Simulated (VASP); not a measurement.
Here is the system:

```xyz
2
Lattice="2.9551 0.0000 0.0000 0.0000 2.9551 0.0000 0.0000 0.0000 2.9551" Properties=species:S:1:pos:R:3 pbc="T T T"
Ti     0.0000     0.0000     0.0000
Co     1.4775     1.4775     1.4775
```

All values below come from PBE GGA, VASP's PBE PAW potentials (set 64) (plane waves; VASP). Settings: 300 eV cut-off, 8×8×8 Γ-centred mesh, Gaussian smearing of 0.10 eV, potentials Ti_sv Co.

At this cut-off the stress carries a Pulay error, which pulls relaxed volumes low. The run has a spin-polarised start.

Question: The ions, cell shape and volume are relaxed. Give the cell that the relaxation ends in.

Answer: 
```xyz
2
Lattice="2.9686 0.0000 0.0000 0.0000 2.9686 0.0000 0.0000 0.0000 2.9686" Properties=species:S:1:pos:R:3 pbc="T T T"
Ti     0.0000     0.0000     0.0000
Co     1.4843     1.4843     1.4843
```
Space group Pm-3m (221), at a tolerance of 0.03 Å. The cell ends with 0.00 μB, on the sites 0.00 0.00 μB.

Question: How do energy and volume change from the first to the last step?

Answer: The energy (σ→0) changes by -5.6 meV/atom and the volume by +1.4 %, in 5 ionic steps.

The structure comes from a computed database's TiCo entry; how it stands against other phases isn't given here. This run relaxes it. Symmetry was kept, so distortions that lower it aren't found. The run is one of a series of settings (EDIFFG = -0.01, IBRION = 2, ISIF = 3, NSW = 50 against the base run), some of them coarse on purpose.
